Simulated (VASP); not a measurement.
All values below come from PBEsol GGA, VASP's PBE PAW potentials (set 64) (plane waves; VASP).

A VASP calculation is set up with these files.

### INCAR
```
! general
SYSTEM  = P
PREC    = Accurate
ENCUT   = 500   ! plane-wave cut-off (eV)
LREAL   = .FALSE.   ! projection in real space or not
LASPH   = .TRUE.   ! aspherical one-centre terms

! electronic loop
EDIFF   = 1E-6
NELM    = 100
ALGO    = Normal   ! blocked Davidson

! smearing
ISMEAR  = 1   ! Methfessel-Paxton
SIGMA   = 0.1   ! width (eV)

! functional
GGA     = PS

! ions
IBRION  = 2   ! conjugate gradients
NSW     = 40   ! most ionic steps
ISIF    = 3   ! ions, shape and volume
EDIFFG  = -0.02
PSTRESS = 300

! output
LWAVE   = .FALSE.
LCHARG  = .FALSE.
```

### POSCAR
```
P
1
    1.6211648937    -4.5572249841     0.0000000000
    1.6211648937     4.5572249841    -0.0000000000
    0.0000000000    -0.0000000000     3.2512773914
P
4
Direct
  0.1213600618   0.8786399382   0.0004663699
  0.3786399382   0.6213600618   0.5004663699
  0.6213600618   0.3786399382   0.4995336301
  0.8786399382   0.1213600618   0.9995336301
```

### KPOINTS
```
Regular mesh
0
G
  10 10 9
```

POTCAR, in this order: P (PBE.64 set). Program: vasp_std.

The cell was reached by squeezing black phosphorus, whose puckered layers have collapsed: each atom now has five neighbours at 2.21 to 2.30 Å and four more at 2.85 Å. The energy asked for leaves out the pressure–volume term.

What does the run give for the energy per atom (σ→0), pressure, band gap (on the k-mesh)?

```
Property                                                    Result
------------------------  ----------------------------------------
energy per atom (σ→0)                               -5.402 eV/atom
band gap (on the k-mesh)  none (metal, semimetal or under 0.01 eV)
pressure                                                 29.88 GPa
```

File OSZICAR:
```
...
DAV:   5    -0.217196797935E+02   -0.39393E-03   -0.39388E-03  5826   0.386E-01    0.128E+01
DAV:   6    -0.216406837032E+02    0.78996E-01   -0.60319E-02  5032   0.156E+00    0.761E+00
DAV:   7    -0.216069083673E+02    0.33775E-01   -0.47328E-02  5336   0.148E+00    0.247E-01
DAV:   8    -0.216067322160E+02    0.17615E-03   -0.24552E-03  5294   0.360E-01    0.170E-01
DAV:   9    -0.216067223120E+02    0.99040E-05   -0.20964E-04  5462   0.105E-01    0.803E-02
DAV:  10    -0.216067206099E+02    0.17020E-05   -0.33910E-06  5506   0.148E-02    0.218E-02
DAV:  11    -0.216067208816E+02   -0.27170E-06   -0.65716E-07  3292   0.618E-03
   1 F= -.12611282E+02 E0= -.12611501E+02  d E =-.126113E+02
```

The element is P, started from the black structure and relaxed first under an external pressure of 30 GPa, where it no longer keeps that structure. It is a hypothetical cell: real phosphorus is simple cubic at such pressures. F and E0 in the last line of OSZICAR include the pressure–volume term, so they are enthalpies for the whole cell.
